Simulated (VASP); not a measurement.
All values below come from LDA (Ceperley-Alder, Perdew-Zunger), VASP's LDA PAW potentials (set 64) (plane waves; VASP).

The input files of a VASP run:

File KPOINTS:
```
k-points along high-symmetry lines
10
Line-mode
Reciprocal
  0.000000   0.000000   0.000000 ! GAMMA
  0.000000   0.000000   0.500000 ! X

  0.000000   0.000000   0.500000 ! X
  0.250000   0.250000   0.250000 ! P

  0.250000   0.250000   0.250000 ! P
  0.000000   0.500000  -0.000000 ! N

  0.000000   0.500000  -0.000000 ! N
  0.000000   0.000000   0.000000 ! GAMMA

  0.000000   0.000000   0.000000 ! GAMMA
  0.500000   0.500000  -0.500000 ! M

  0.500000   0.500000  -0.500000 ! M
  0.291803   0.708197  -0.291803 ! S

 -0.291803   0.291803   0.291803 ! S_0
  0.000000   0.000000   0.000000 ! GAMMA

  0.000000   0.000000   0.500000 ! X
 -0.083607   0.083607   0.500000 ! R

  0.500000   0.500000  -0.083607 ! G
  0.500000   0.500000  -0.500000 ! M
```

**INCAR**
```
ALGO = Normal
EDIFF = 1E-7
ENCUT = 520
ICHARG = 11
ISMEAR = 0
LASPH = .True.
LCHARG = .False.
LMAXMIX = 4
LORBIT = 11
LREAL = .False.
LWAVE = .False.
NELM = 100
PREC = Accurate
SIGMA = 0.05
SYSTEM = MoSi2
```

### POSCAR
```
MoSi2
1
   -1.5885040435     1.5885040435     3.8933139195
    1.5885040435    -1.5885040435     3.8933139195
    1.5885040435     1.5885040435    -3.8933139195
Si Mo
2 1
Direct
  0.6647985734   0.6647985734   0.0000000000
  0.3352014266   0.3352014266   0.0000000000
  0.0000000000   0.0000000000   0.0000000000
```

POTCAR, in this order: Si Mo_sv (LDA.64 set). Program: vasp_std. Read from the step before: CHGCAR.

Output

OSZICAR:
```
       N       E                     dE             d eps       ncg     rms          rms(c)
DAV:   1     0.134641852152E+03    0.13464E+03   -0.11527E+04  2700   0.140E+03
DAV:   2    -0.212996866323E+02   -0.15594E+03   -0.15388E+03  3183   0.353E+02
DAV:   3    -0.248126390260E+02   -0.35130E+01   -0.34667E+01  3610   0.479E+01
DAV:   4    -0.248319588315E+02   -0.19320E-01   -0.19317E-01  3036   0.406E+00
DAV:   5    -0.248321268003E+02   -0.16797E-03   -0.16795E-03  3744   0.364E-01
DAV:   6    -0.248321291769E+02   -0.23766E-05   -0.23759E-05  3113   0.424E-02
DAV:   7    -0.248321292325E+02   -0.55658E-07   -0.55472E-07  3700   0.551E-03
   1 F= -.24832129E+02 E0= -.24831745E+02  d E =-.769116E-03
```

**OUTCAR**
```
 val. band max:       12.6844218218   @ k =  -0.0324   0.0324   0.0324

 cond. band min:      12.7068760482   @ k =   0.5000   0.5000  -0.2687



 k-point     1 :       0.0000    0.0000    0.0000
  band No.  band energies     occupation
      1     -47.7883      2.00000
      2     -22.1514      2.00000
      3     -22.0547      2.00000
      4     -22.0547      2.00000
      5      -0.9923      2.00000
      6       6.0316      2.00000
      7       9.1747      2.00000
      8       9.3564      2.00000
      9       9.8791      2.00000
     10       9.8791      2.00000
     11      12.9352      0.00000
     12      15.7375      0.00000
     13      15.8188      0.00000
     14      16.1267      0.00000
     15      16.1267      0.00000

 k-point     2 :       0.0000    0.0000    0.0556
  band No.  band energies     occupation
      1     -47.7870      2.00000
      2     -22.1497      2.00000
      3     -22.0633      2.00000
      4     -22.0619      2.00000
      5      -0.8944      2.00000
      6       6.1202      2.00000
      7       8.7507      2.00000
      8       9.3871      2.00000
      9       9.6251      2.00000
     10      10.3416      2.00000
     11      12.5512      1.99992
     12      15.4868      0.00000
     13      15.9489      0.00000
     14      16.0016      0.00000
     15      16.1763      0.00000

 k-point     3 :       0.0000    0.0000    0.1111
  band No.  band energies     occupation
      1     -47.7834      2.00000
      2     -22.1448      2.00000
      3     -22.0876      2.00000
      4     -22.0829      2.00000
      5      -0.6052      2.00000
      6       6.3682      2.00000
      7       8.1931      2.00000
      8       9.0131      2.00000
      9       9.4820      2.00000
     10      10.9464      2.00000
     11      11.6405      2.00000
     12      15.0128      0.00000
     13      15.9441      0.00000
     14      16.2783      0.00000
     15      16.2953      0.00000

...
```

The density is held fixed in this step, so its total energy and stress have no physical meaning.

The printed band edges don't bound a gap: band 11 is empty at Γ and filled close by, so it crosses the Fermi level and the compound is a metal here. The edges are only the sampled levels nearest to the Fermi level.

The compound is MoSi2 in the MoSi2 type structure. It was relaxed first.
